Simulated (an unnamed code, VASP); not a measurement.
# SrHfO3 in two plane-wave programs, part 2 of 2

Aim: how closely do two programs agree when they are given the same cell, functional and k mesh? The cell is generated by rule, not measured, and may not be a known phase. The cell is taken from a series of runs on this material, whose earlier steps may have relaxed, scaled, displaced or heated it; both programs get it as it stands.

VASP 6.6.1 and the unnamed code.

So far: The starting structure; the unnamed code: relaxation of cell and atoms, PBEsol.

## (3) VASP: relaxation of cell and atoms, PBEsol

Level of this step: PBEsol; plane waves and PAW (Sr_sv, Hf_pv, O); invented cell (VASP).

The same cell, functional and mesh now go to VASP, with its own data sets.

Lines of VASP's logs that name or quote its potential files are left out.

The input, INCAR:

```
SYSTEM = SrHfO3
PREC = Accurate
ENCUT = 600
EDIFF = 1E-07
NELM = 120
ISMEAR = 0
SIGMA = 0.01
LREAL = .FALSE.
ALGO = Normal
GGA = PS
NBANDS = 48
LASPH = .TRUE.
LORBIT = 11
LWAVE = .FALSE.
LCHARG = .FALSE.
ISIF = 3
IBRION = 2
NSW = 80
EDIFFG = -0.005
GGA_COMPAT = .FALSE.
NELMIN = 4
EFERMI = MIDGAP
KPAR = 2
```

The input, POSCAR:

```
SrHfO3
1.0
   -2.8842500000      4.0498660000      2.8930430000
    2.8842500000     -4.0498660000      2.8930430000
    2.8842500000      4.0498660000     -2.8930430000
Sr Hf O
2 2 6
Direct
    0.7396517266      0.9896517266      0.7500000000
    0.2603482734      0.0103482734      0.2500000000
    0.5000000000      0.5000000000      0.0000000000
    0.0000000000      0.5000000000      0.5000000000
    0.8308600149      0.5808600149      0.2500000000
    0.1691399851      0.4191399851      0.7500000000
    0.7057007195      0.0000000864      0.2057006331
    0.2942992805      0.9999999136      0.7942993669
    0.2942994534      0.5000000864      0.2942993669
    0.7057007195      0.5000000864      0.7057006331
```

The input, KPOINTS:

```
Automatic mesh
0
Gamma
6 6 6
0 0 0
```

The projector-augmented-wave data sets are Sr_sv, Hf_pv and O (PBE family, release 64).

Started as:

```sh
$ mpirun -np 2 vasp_std
```

Numbers of over 12 decimals in the logs are rounded to 6 here.

Output:

```text
[banner, memory and clock lines left out]
running    2 mpi-ranks, on    1 nodes
 distrk:  each k-point on    1 cores,    2 groups
 distr:  one band on    1 cores,    1 groups

 POSCAR found type information on POSCAR SrHfO
 POSCAR found :  3 types and      10 ions
|                                                                             |
|               ----> ADVICE to this user running VASP <----                  |
|                                                                             |
|     You enforced a specific xc type in the INCAR file but a different       |
|     [... a line on the potential file left out ...]
|     I HOPE YOU KNOW WHAT YOU ARE DOING!                                     |
|                                                                             |

 LDA part: xc-table for (Slater+PW92), standard interpolation
 POSCAR, INCAR and KPOINTS ok, starting setup
 FFT: planning ... GRIDC
 FFT: planning ... GRID_SOFT
 FFT: planning ... GRID
 WAVECAR not read
 entering main loop
       N       E                     dE             d eps       ncg     rms          rms(c)
DAV:   1     0.532460418311E+03    0.53246E+03   -0.45787E+04  4424   0.174E+03
DAV:   2    -0.658017264670E+02   -0.59826E+03   -0.58079E+03  5520   0.404E+02
DAV:   3    -0.101934929746E+03   -0.36133E+02   -0.35966E+02  5800   0.913E+01
DAV:   4    -0.103156313358E+03   -0.12214E+01   -0.12195E+01  7104   0.134E+01
DAV:   5    -0.103174420658E+03   -0.18107E-01   -0.18105E-01  5632   0.133E+00    0.899E+01
DAV:   6    -0.908958089220E+02    0.12279E+02   -0.65280E+01  5016   0.335E+01    0.768E+01
DAV:   7    -0.906725040724E+02    0.22330E+00   -0.46186E+00  6040   0.103E+01    0.447E+01
DAV:   8    -0.906398328334E+02    0.32671E-01   -0.49990E-01  6208   0.415E+00    0.766E+00
DAV:   9    -0.906097111569E+02    0.30122E-01   -0.20077E-01  5216   0.209E+00    0.352E+00
DAV:  10    -0.906081264975E+02    0.15847E-02   -0.23542E-02  6136   0.740E-01    0.347E-01
DAV:  11    -0.906081124018E+02    0.14096E-04   -0.15984E-03  5736   0.188E-01    0.180E-01
DAV:  12    -0.906081350330E+02   -0.22631E-04   -0.48159E-04  6376   0.109E-01    0.289E-01
DAV:  13    -0.906081293147E+02    0.57183E-05   -0.76898E-05  5744   0.430E-02    0.327E-02
DAV:  14    -0.906081281240E+02    0.11907E-05   -0.84265E-06  6432   0.147E-02    0.293E-02
DAV:  15    -0.906081278054E+02    0.31861E-06   -0.14791E-06  5672   0.589E-03    0.830E-03
DAV:  16    -0.906081276992E+02    0.10625E-06   -0.11332E-07  3472   0.205E-03    0.115E-03
DAV:  17    -0.906081277291E+02   -0.29892E-07   -0.45370E-08  3304   0.109E-03
   1 F= -.90608128E+02 E0= -.90608128E+02  d E =-.906081E+02
[... from here on, the cycles between the ionic steps are left out ...]
   2 F= -.90607481E+02 E0= -.90607481E+02  d E =0.646512E-03
   3 F= -.90613553E+02 E0= -.90613553E+02  d E =-.542547E-02
   4 F= -.90614497E+02 E0= -.90614497E+02  d E =-.943498E-03
   5 F= -.90616055E+02 E0= -.90616055E+02  d E =-.250213E-02
   6 F= -.90616149E+02 E0= -.90616149E+02  d E =-.259592E-02
   7 F= -.90616763E+02 E0= -.90616763E+02  d E =-.614128E-03
   8 F= -.90616788E+02 E0= -.90616788E+02  d E =-.638782E-03
   9 F= -.90616789E+02 E0= -.90616789E+02  d E =-.640150E-03
 curvature:  -1.26 expect dE=-0.659E-04 dE for cont linesearch -0.127E-08
 trial: gam= 0.07351 g(F)=  0.284E-05 g(S)=  0.493E-04 ort =-0.135E-05 (trialstep = 0.114E+01)
 search vector abs. value=  0.617E-04
 bond charge predicted
       N       E                     dE             d eps       ncg     rms          rms(c)
DAV:   1    -0.906168955161E+02   -0.10627E-03   -0.11821E-02  4424   0.575E-01    0.105E-01
DAV:   2    -0.906168488481E+02    0.46668E-04   -0.20295E-04  5528   0.765E-02    0.570E-02
DAV:   3    -0.906168219735E+02    0.26875E-04   -0.60246E-05  5552   0.457E-02    0.255E-02
DAV:   4    -0.906168185359E+02    0.34376E-05   -0.12421E-05  5696   0.205E-02    0.881E-03
DAV:   5    -0.906168184264E+02    0.10948E-06   -0.18334E-06  5208   0.624E-03    0.513E-03
DAV:   6    -0.906168182911E+02    0.13534E-06   -0.25077E-07  4240   0.335E-03    0.167E-03
DAV:   7    -0.906168182342E+02    0.56920E-07   -0.49548E-08  3096   0.133E-03
  10 F= -.90616818E+02 E0= -.90616818E+02  d E =-.289680E-04
 trial-energy change:   -0.000029  1 .order   -0.000029   -0.000059    0.000002
 step:   1.1045(harm=  1.1045)  dis= 0.00049  next Energy=   -90.616818 (dE=-0.287E-04)
 reached required accuracy - stopping structural energy minimisation
```

Hardware: 2 MPI ranks of Intel Xeon Platinum 8488C (Sapphire Rapids), shared host.

From OUTCAR (step 3):

```text
ion  position               nearest neighbor table
   1  0.740  0.990  0.750-   6 2.49   9 2.60   7 2.60  10 2.60   8 2.60   5 2.93   5 2.93   8 3.17
                            10 3.17   7 3.17   9 3.17   6 3.30   4 3.48   3 3.48   3 3.52   4 3.52
   2  0.260  0.010  0.250-   5 2.49   8 2.60   9 2.60   7 2.60  10 2.60   6 2.93   6 2.93   7 3.17
                            10 3.17   9 3.17   8 3.17   5 3.30   4 3.48   3 3.48   3 3.52   4 3.52
   3  0.500  0.500  0.000-   9 2.07   7 2.07  10 2.07   8 2.07   6 2.08   5 2.08   2 3.48   1 3.48
                             1 3.52   2 3.52   1 3.52   2 3.52   2 3.58   1 3.58
   4  0.000  0.500  0.500-   7 2.07   8 2.07  10 2.07   9 2.07   5 2.08   6 2.08   1 3.48   2 3.48
                             1 3.52   2 3.52   1 3.52   2 3.52   2 3.58   1 3.58
   5  0.831  0.581  0.250-   3 2.08   4 2.08   2 2.49   1 2.93   1 2.93   2 3.30
   6  0.169  0.419  0.750-   3 2.08   4 2.08   1 2.49   2 2.93   2 2.93   1 3.30
   7  0.706  0.000  0.206-   4 2.07   3 2.07   1 2.60   2 2.60   2 3.17   1 3.17
   8  0.294  1.000  0.794-   4 2.07   3 2.07   2 2.60   1 2.60   1 3.17   2 3.17
   9  0.294  0.500  0.294-   3 2.07   4 2.07   1 2.60   2 2.60   2 3.17   1 3.17
  10  0.706  0.500  0.706-   4 2.07   3 2.07   1 2.60   2 2.60   2 3.17   1 3.17

  LATTYP: Found a body centered orthorhombic cell.
 ALAT       =     5.7685000000
 B/A-ratio  =     1.0030486262
 C/A-ratio  =     1.4041314033

 Subroutine GETGRP returns: Found  8 space group operations
 (whereof  4 operations were pure point group operations)

The static configuration has the point symmetry C_2h.
 The point group associated with its full space group is D_2h.

 Found     46 irreducible k-points:

   k-points           NKPTS =     46   k-points in BZ     NKDIM =     46   number of bands    NBANDS=     48

   dimension x,y,z NGX =    48 NGY =   48 NGZ =   48
   dimension x,y,z NGXF=    96 NGYF=   96 NGZF=   96

   ENCUT  =  600.0 eV  44.10 Ry    6.64 a.u.  11.49 11.49 11.49*2*pi/ulx,y,z

   NELECT =      76.0000    total number of electrons

 k-points in reciprocal lattice and weights: Automatic mesh
   0.00000000  0.00000000  0.00000000       0.005
   0.16666667  0.00000000  0.00000000       0.019
   0.33333333  0.00000000  0.00000000       0.019
   0.50000000 -0.00000000  0.00000000       0.009
  -0.00000000  0.16666667  0.00000000       0.019
   0.16666667  0.16666667  0.00000000       0.037
   0.33333333  0.16666667  0.00000000       0.037
   0.50000000  0.16666667  0.00000000       0.037
  -0.33333333  0.16666667  0.00000000       0.037
[...]
-0.33333333 -0.33333333  0.33333333       0.009
   0.50000000  0.50000000  0.50000000       0.005

 average (electrostatic) potential at core
       1 -35.8209       2 -35.8209       3 -37.5052       4 -37.5052       5 -70.6619
       6 -70.6619       7 -70.7649       8 -70.7649       9 -70.7649      10 -70.7649

 E-fermi :   4.1492

 k-point     1 :       0.0000    0.0000    0.0000
  band No.  band energies     occupation
    ...
     34       1.8352      2.00000
     35       1.9254      2.00000
     36       2.0108      2.00000
     37       2.0220      2.00000
     38       2.0726      2.00000
     39       6.1392      0.00000
     40       6.3842      0.00000
     41       6.4849      0.00000
     42       7.3026      0.00000
     43       8.1010      0.00000
    ...

 k-point     2 :       0.1667    0.0000    0.0000
  band No.  band energies     occupation
    ...
     34       1.7788      2.00000
     35       1.8235      2.00000
     36       1.9697      2.00000
     37       1.9836      2.00000
     38       1.9911      2.00000
     39       6.4314      0.00000
     40       6.6792      0.00000
     41       6.7530      0.00000
     42       7.6717      0.00000
     43       8.3549      0.00000
    ...

 k-point     3 :       0.3333    0.0000    0.0000
  band No.  band energies     occupation
    ...
     34       1.5959      2.00000
     35       1.6114      2.00000
     36       1.8176      2.00000
     37       1.9290      2.00000
     38       1.9604      2.00000
     39       7.1469      0.00000
     40       7.3320      0.00000
     41       7.4184      0.00000
     42       8.3944      0.00000
     43       8.6304      0.00000
    ...

  Total       -0.0073007     -0.0027650      0.0019073      0.0000000      0.0000000      0.0000000
  in kB       -0.0870800     -0.0329798      0.0227496      0.0000000      0.0000000      0.0000000
  external PRESSURE =      -0.0324367 kB  Pullay stress =       0.0000000 kB

  energy-cutoff  :      600.00
  volume of cell :      134.33
      direct lattice vectors                 reciprocal lattice vectors
    -2.877019749  4.042197037  2.887604267     0.000000000  0.123695108  0.173153921
     2.877019749 -4.042197037  2.887604267     0.173790952  0.000000000  0.173153921
     2.877019749  4.042197037 -2.887604267     0.173790952  0.123695108  0.000000000

 POSITION                                       TOTAL-FORCE (eV/Angst)
 -----------------------------------------------------------------------------------
      2.87702      2.02110      2.83462        -0.000000      0.000000     -0.000131
      0.00000      2.02110      0.05298         0.000000      0.000000      0.000131
      2.87702      4.04220      0.00000        -0.000000      0.000000      0.000000
      0.00000      4.04220      2.88760        -0.000000      0.000000      0.000000
     -0.00000      2.02110      3.33292        -0.000000     -0.000000     -0.000773
      2.87702      2.02110     -0.44531         0.000000      0.000000      0.000773
     -1.43851      3.70264      1.44380        -0.000000      0.000393      0.000000
      4.31553      0.33956      1.44380         0.000000     -0.000393      0.000000
      1.43851      0.33956      1.44380         0.000000     -0.000393      0.000000
      1.43851      3.70264      1.44380        -0.000000      0.000393      0.000000
 -----------------------------------------------------------------------------------
    total drift:                               -0.000163     -0.000001     -0.001138

  FREE ENERGIE OF THE ION-ELECTRON SYSTEM (eV)
  ---------------------------------------------------
  free  energy   TOTEN  =       -90.6168182342 eV

  energy  without entropy=      -90.6168182342  energy(sigma->0) =      -90.61681823

 reached required accuracy - stopping structural energy minimisation

 total charge
# of ion       s       p       d       tot
------------------------------------------
    1        2.001   5.761   0.219   7.981
    2        2.001   5.761   0.219   7.981
    3        0.349   6.768   1.570   8.686
    4        0.349   6.768   1.570   8.686
    5        1.550   3.495   0.000   5.046
    6        1.550   3.495   0.000   5.046
    7        1.550   3.498   0.000   5.048
    8        1.550   3.498   0.000   5.048
    9        1.550   3.498   0.000   5.048
   10        1.550   3.498   0.000   5.048
--------------------------------------------------
tot         14.002  46.040   3.577  63.620

[... 3 further parts left out ...]
```

The run keeps the 8 symmetry operations of its start, so it cannot find a distortion of lower symmetry.

## (4) Side by side

Known differences besides the potentials themselves: fixed occupations in the unnamed code, narrow Gaussian smearing in VASP; the data sets hold 108 valence electrons in the unnamed code (on its PAW soft_1 files) and 76 in VASP; the cutoff is 420 eV in the unnamed code and 600 eV in VASP; the unnamed code makes its cores anew for this functional, VASP keeps those of its PBE data sets; the unnamed code adds a Pulay correction to the stress that steers its cell, VASP none. Total energies have different zeros and are not compared.

Both answers:

```csv
quantity,unnamed code,VASP,difference
volume (Å³),135.17,134.33,+0.63 %
"edge a after relaxation, in the typed setting (Å)",5.752,5.741,+0.21 %
```

## (5) Summary of results

```yaml
difference_in_volume_relaxation_of_cell_and_atoms_pbesol: 0.63 %
```

What this shows: The difference in volume is 0.63 % (relaxation of cell and atoms, PBEsol), within the 1.2 % picked in this series as the mark of a large difference, as far as the stopping tolerances let one tell. The data sets hold unlike numbers of valence electrons (108 in the unnamed code and 76 in VASP), so part of the differences may come from the potentials. 1 further pair of this series is not shown here. Such differences can come from data sets, numerical settings and the points named under the comparisons, not from the functional's error against experiment.

[Lines on the potential files, build, host, timing and source positions are cut from VASP's logs without a mark.]

[Logs are printed without paths, hosts, clocks, repeated set-up lines and the standing remarks that a program may print on its own settings, such as how far it seeks lower states.]

[Hosts, paths, dates, database ids (printed as entryN), source tags and the programs' standing remarks are cut or masked in the printed files.]

[VASP runs that did not converge can be left out without a line of their own.]
